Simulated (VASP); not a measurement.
Level of theory: PBE GGA, VASP's PBE PAW potentials (set 64) (plane waves; VASP 6.6.1).

The input files of a VASP run:

INCAR:
```
! general
SYSTEM   =  CsPbBr3
PREC     =  Accurate
ENCUT    =  300   ! plane-wave cut-off (eV)
LREAL    =  .False.   ! projection in real space or not
LASPH    =  .True.   ! aspherical one-centre terms

! electronic loop
EDIFF    =  1E-6   ! SCF stop (eV)
NELM     =  100   ! most electronic steps
ALGO     =  Normal   ! blocked Davidson
LMAXMIX  =  4

! smearing
ISMEAR   =  -1   ! Fermi-Dirac
SIGMA    =  0.01   ! width (eV)

! functional
GGA      =  PE   ! PBE

! ions
ISIF     =  2   ! forces and stress, cell fixed

! output
LWAVE    =  .False.
LCHARG   =  .False.
```

### KPOINTS
```
Automatic mesh
0
Gamma
3 3 3
0 0 0
```

**POSCAR**
```
CsPbBr3
1
    5.8700000000     0.0000000000     0.0000000000
    0.0000000000     5.8700000000     0.0000000000
    0.0000000000     0.0000000000     5.8700000000
Cs Pb Br
1 1 3
Direct
  0.0000000000   0.0000000000   0.0000000000
  0.5000000000   0.5000000000   0.5000000000
  0.5000000000   0.0000000000   0.5000000000
  0.0000000000   0.5000000000   0.5000000000
  0.5000000000   0.5000000000   0.0000000000
```

POTCAR, in this order: Cs_sv Pb_d Br (PBE.64 set). Program: vasp_std.

Output of the run:

**OSZICAR**
```
       N       E                     dE             d eps       ncg     rms          rms(c)
DAV:   1     0.323762135117E+03    0.32376E+03   -0.14512E+04   208   0.101E+03
DAV:   2     0.146529006425E+02   -0.30911E+03   -0.30549E+03   272   0.287E+02
DAV:   3    -0.155047575030E+02   -0.30158E+02   -0.30074E+02   232   0.101E+02
DAV:   4    -0.164706154634E+02   -0.96586E+00   -0.96480E+00   280   0.256E+01
DAV:   5    -0.164885573612E+02   -0.17942E-01   -0.17934E-01   260   0.246E+00    0.444E+00
DAV:   6    -0.159897325292E+02    0.49882E+00   -0.99647E-01   308   0.999E+00    0.265E+00
DAV:   7    -0.159507079780E+02    0.39025E-01   -0.50425E-01   318   0.404E+00    0.103E+00
DAV:   8    -0.159589767051E+02   -0.82687E-02   -0.63256E-02   262   0.213E+00    0.181E-01
DAV:   9    -0.159587375453E+02    0.23916E-03   -0.11483E-02   278   0.836E-01    0.107E-01
DAV:  10    -0.159590481060E+02   -0.31056E-03   -0.11152E-03   272   0.212E-01    0.308E-02
DAV:  11    -0.159591151523E+02   -0.67046E-04   -0.16337E-04   256   0.958E-02    0.100E-02
DAV:  12    -0.159591172205E+02   -0.20682E-05   -0.20155E-05   272   0.486E-02    0.637E-03
DAV:  13    -0.159591165981E+02    0.62238E-06   -0.36622E-06   232   0.177E-02
   1 F= -.15959117E+02 E0= -.15959117E+02  d E =-.115720E-13
```

### OUTCAR
```
------------------------ aborting loop because EDIFF is reached ----------------------------------------
  FORCE on cell =-STRESS in cart. coord.  units (eV):
  Direction    XX          YY          ZZ          XY          YZ          ZX
  --------------------------------------------------------------------------------------
  Total        1.2846340      1.2846340      1.2846340     -0.0000000     -0.0000000      0.0000000
  in kB       10.1759674     10.1759674     10.1759674     -0.0000000     -0.0000000      0.0000000
  external PRESSURE =      10.1759674 kB  Pullay stress =       0.0000000 kB
  volume of cell :      202.26
      direct lattice vectors                 reciprocal lattice vectors
     5.870000000  0.000000000  0.000000000     0.170357751  0.000000000  0.000000000
     0.000000000  5.870000000  0.000000000     0.000000000  0.170357751  0.000000000
     0.000000000  0.000000000  5.870000000     0.000000000  0.000000000  0.170357751
 POSITION                                       TOTAL-FORCE (eV/Angst)
 -----------------------------------------------------------------------------------
      0.00000      0.00000      0.00000         0.000000      0.000000      0.000000
      2.93500      2.93500      2.93500         0.000000      0.000000      0.000000
      2.93500      0.00000      2.93500         0.000000      0.000000      0.000000
      0.00000      2.93500      2.93500         0.000000      0.000000      0.000000
      2.93500      2.93500      0.00000         0.000000      0.000000      0.000000
 -----------------------------------------------------------------------------------
    total drift:                                0.000000      0.000000      0.000000
  FREE ENERGIE OF THE ION-ELECTRON SYSTEM (eV)
  ---------------------------------------------------
  free  energy   TOTEN  =       -15.9591165981 eV

  energy  without entropy=      -15.9591165981  energy(sigma->0) =      -15.95911660
```
(Selected blocks of OUTCAR.)

File OUTCAR:
```
 val. band max:        0.0310280863   @ k =   0.3333   0.3333   0.3333

 cond. band min:       4.0183686564   @ k =   0.3333   0.3333   0.3333


 Fermi energy:         0.3351015858

 k-point     1 :       0.0000    0.0000    0.0000
  band No.  band energies     occupation
      1     -20.1800      2.00000
      2     -15.5066      2.00000
      3     -15.5066      2.00000
      4     -15.3367      2.00000
      5     -15.3367      2.00000
      6     -15.3367      2.00000
      7     -13.5338      2.00000
      8     -12.8093      2.00000
      9     -12.8093      2.00000
     10      -6.9775      2.00000
     11      -6.9775      2.00000
     12      -6.9775      2.00000
     13      -5.6289      2.00000
     14      -3.0394      2.00000
     15      -3.0394      2.00000
     16      -3.0394      2.00000
     17      -0.8770      2.00000
     18      -0.8770      2.00000
     19      -0.8770      2.00000
     20      -0.7589      2.00000
     21      -0.7589      2.00000
     22      -0.7589      2.00000
     23       4.3070      0.00000
     24       5.3940      0.00000
     25       5.3940      0.00000
     26       6.1548      0.00000

 k-point     2 :       0.3333    0.0000    0.0000
  band No.  band energies     occupation
      1     -20.1792      2.00000
      2     -15.5067      2.00000
      3     -15.4563      2.00000
      4     -15.3374      2.00000
      5     -15.3374      2.00000
      6     -15.3368      2.00000
      7     -13.4125      2.00000
      8     -13.0211      2.00000
      9     -12.8080      2.00000
     10      -6.9686      2.00000
     11      -6.9681      2.00000
     12      -6.9681      2.00000
     13      -6.2542      2.00000
     14      -2.9702      2.00000
     15      -2.9702      2.00000
     16      -1.7371      2.00000
     17      -0.9811      2.00000
     18      -0.9811      2.00000
     19      -0.9759      2.00000
     20      -0.8440      2.00000
     21      -0.8440      2.00000
     22      -0.5566      2.00000
...
```

At this cut-off the stress carries a Pulay error, which pulls relaxed volumes low. Unless said otherwise, spin-orbit coupling is left out, though it shifts the bands of the heavy elements here.

The structure is a typed CsPbBr3 crystal (Pm-3m). This is the cubic high-temperature phase; at room temperature the octahedra are tilted. The cell was not relaxed at this level. The band edges printed are those of the 3 × 3 × 3 mesh, which misses R (1/2, 1/2, 1/2), where this phase has its direct gap. The true PBE gap is therefore much smaller than these edges suggest.
